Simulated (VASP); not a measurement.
OSZICAR of a VASP run on Se (atoms displaced from the space group 152 structure):

**OSZICAR**
```
       N       E                     dE             d eps       ncg     rms          rms(c)
DAV:   1     0.769518446830E+02    0.76952E+02   -0.61544E+03  1326   0.915E+02
DAV:   2    -0.519152448821E+01   -0.82143E+02   -0.78954E+02  1794   0.163E+02
DAV:   3    -0.105102911875E+02   -0.53188E+01   -0.52897E+01  1511   0.486E+01
DAV:   4    -0.105605902002E+02   -0.50299E-01   -0.50259E-01  1596   0.559E+00
DAV:   5    -0.105610455293E+02   -0.45533E-03   -0.45531E-03  1616   0.521E-01    0.615E+00
DAV:   6    -0.105000102852E+02    0.61035E-01   -0.40031E-02  1456   0.146E+00    0.379E+00
DAV:   7    -0.104795643117E+02    0.20446E-01   -0.78025E-02  1406   0.204E+00    0.191E-01
DAV:   8    -0.104790202013E+02    0.54411E-03   -0.97029E-03  1376   0.691E-01    0.957E-02
DAV:   9    -0.104791495106E+02   -0.12931E-03   -0.29041E-04  1751   0.130E-01    0.319E-02
DAV:  10    -0.104791896523E+02   -0.40142E-04   -0.49500E-05  1381   0.546E-02    0.692E-03
DAV:  11    -0.104791925989E+02   -0.29466E-05   -0.59540E-06  1551   0.167E-02    0.422E-03
DAV:  12    -0.104791929674E+02   -0.36851E-06   -0.15398E-06   993   0.921E-03
   1 F= -.10479193E+02 E0= -.10479193E+02  d E =-.788527E-17
```

Q: Which electronic solver shows in the log?

A: It is blocked Davidson (ALGO = Normal, or the opening steps of other solvers). The INCAR had ALGO = Normal.

Q: Can the final energy be trusted as converged?

A: The calculation finished and met its thresholds. It stopped with EDIFF = 1E-6, NELM = 100 (PBE GGA, plane waves, VASP's PBE PAW potentials (set 64)).

The compound is Se in the trig structure. The cell was not relaxed at this level, atoms are displaced from their ideal sites.
